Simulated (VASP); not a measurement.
A run of VASP 6.6.1 is set up as follows.

Contents of INCAR:

```
SYSTEM = AlIn3N2
  ALGO = Fast
  EDIFF = 1E-4
  EDIFFG = -0.08
  ENCUT = 520
  GGA = PE
  IBRION = 2
  ISIF = 3
  ISMEAR = 0
  LASPH = .TRUE.
  LCHARG = .FALSE.
  LREAL = .FALSE.
  LWAVE = .FALSE.
  NELM = 60
  NSW = 24
  PREC = Normal
  SIGMA = 0.15
```

The input KPOINTS:

```
k-points
0
G
  4 4 2
  0 0 0
```

Contents of POSCAR:

```
AlIn3N2
1.0
    4.0169430500      0.0000000000      0.0000000000
   -2.0084715300      3.4787747300      0.0000000000
    0.0000000000      0.0000000000      9.7357902300
Al In N
1 3 2
Direct
    0.3333333300      0.6666666700      0.6628438200
    0.0000000000      0.0000000000      0.2506069500
    0.6666666700      0.3333333300      0.5939947400
    0.3333333300      0.6666666700      0.9075262000
    0.0000000000      0.0000000000      0.9967239500
    0.6666666700      0.3333333300      0.3383043100
```

Potentials or basis: VASP PAW PBE potentials, release 64 (Al, In_d, N).

Launch:

```bash
$ cat potpaw_PBE.64/Al/POTCAR potpaw_PBE.64/In_d/POTCAR potpaw_PBE.64/N/POTCAR > POTCAR
$ mpirun -np 1 vasp_std > vasp.out
```

Problem. Predict the relaxed volume.

Solution. 19.28 Å³/atom.

Problem. Estimate the space group after relaxing (to 0.05 Å).

Solution. P3m1 (No. 156).

Problem. Predict the band gap on the k mesh.

Solution. None (metal or under the smearing width).

The path:
```csv
step,energy change (eV),largest force (eV/Å),pressure (GPa),volume (Å³)
1,0.0000,4.2676,-2.48,136.05
2,-1.3089,3.4212,-1.54,129.24
3,-1.8823,2.9664,4.37,119.39
4,-1.9207,2.7692,2.48,121.58
5,-2.8076,1.8097,-1.53,124.46
6,-3.0709,1.9810,-3.04,126.84
7,-3.6400,0.9641,-2.74,123.29
8,-3.6769,0.9044,-2.52,122.32
9,-3.6785,0.8788,-2.35,122.10
10,-3.8251,0.7717,2.46,118.35
11,-3.8333,0.7674,0.14,117.98
12,-3.8500,0.8026,0.80,117.24
13,-3.8717,0.8520,2.87,115.76
14,-3.9554,0.5970,-0.13,117.07
15,-3.9772,0.5185,-1.42,118.25
16,-3.9773,0.4411,-1.00,118.06
17,-4.0060,0.1951,-0.74,117.01
18,-4.0115,0.1758,-0.56,116.28
19,-4.0133,0.0963,0.66,115.24
20,-4.0134,0.1171,0.09,115.61
21,-4.0135,0.0931,0.30,115.51
22,-4.0135,0.0986,0.26,115.55
23,-4.0146,0.0567,0.06,115.66
```

Caveat: the k mesh is coarse (spacing up to 0.45 Å⁻¹), so the values aren't converged; the relaxation stopped at a loose force limit of 0.08 eV/Å, so its end isn't a converged minimum.

The PBE cell relaxation behind this (6 atoms in its input) took 2.5 min on one MPI rank of Intel Xeon 6975P-C (Granite Rapids). The host was shared with other jobs, which can slow a run.
